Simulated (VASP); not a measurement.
Input of a VASP 6.6.1 run:

The input INCAR:

```
SYSTEM = Hf3WSe2
ALGO = Fast ; DIPOL = 0.5 0.5 0.493
EDIFF = 1E-6 ; EDIFFG = -0.02
ENCUT = 520 ; GGA = PS
IBRION = 2 ; IDIPOL = 3
ISIF = 2 ; ISMEAR = 1
IVDW = 12 ; LASPH = .True.
LCHARG = .False. ; LDIPOL = .True.
LREAL = .False. ; LWAVE = .False.
NELM = 100 ; NSW = 80
PREC = Accurate ; SIGMA = 0.1
```

File KPOINTS:

```
k-points
0
Gamma
  12 12 1
  0 0 0
```

File POSCAR:

```
Hf3WSe2
1.0
    3.2404362820      0.0000000000      0.0000000000
   -1.6202181410      2.8063001396      0.0000000000
    0.0000000000      0.0000000000     25.1902564860
Hf Se W
3 2 1
Selective dynamics
Direct
    0.6666666667      0.3333333333      0.2778852214  F F F
    0.3333333333      0.6666666667      0.3694400242  T T T
    0.6666666667      0.3333333333      0.4654037311  T T T
    0.3333333333      0.6666666667      0.5452670826  T T T
    0.3333333333      0.6666666667      0.6818707922  T T T
    0.6666666667      0.3333333333      0.6152471801  T T T
```

Potentials or basis: VASP PAW PBE potentials, release 64 (Hf_pv, Se, W_sv).

Launch:

```sh
$ cat potpaw_PBE.64/Hf_pv/POTCAR potpaw_PBE.64/Se/POTCAR potpaw_PBE.64/W_sv/POTCAR > POTCAR
$ mpirun -np 1 vasp_std > vasp.out
```

Predict the band gap on the k mesh.

none (metal or under the smearing width).

Predict the energy gained by relaxing.

0.4 meV/atom.

Predict the dispersion energy per atom.

-0.419 eV.

Step by step:
```
step  energy change (eV)  largest force (eV/Å)  pressure (GPa)
   1              0.0000                0.1429           -1.73
   2             -0.0015                0.0585           -1.80
   3             -0.0017                0.0604           -1.83
   4             -0.0018                0.0472           -1.80
   5             -0.0018                0.0468           -1.79
   6             -0.0019                0.0460           -1.78
   7             -0.0020                0.0439           -1.75
   8             -0.0020                0.0453           -1.74
   9             -0.0022                0.0503           -1.70
```

Caveat: the PAW data sets were made with another functional, which shifts forces and pressure a little. Spin-orbit coupling is left out, which matters for the levels of Hf, W.

Cost: the PBEsol+D3(BJ) relaxation behind this (6 atoms in its input) needed 10 min on one MPI rank of Intel Xeon 6975P-C (Granite Rapids). The host was shared, so the time is rough.
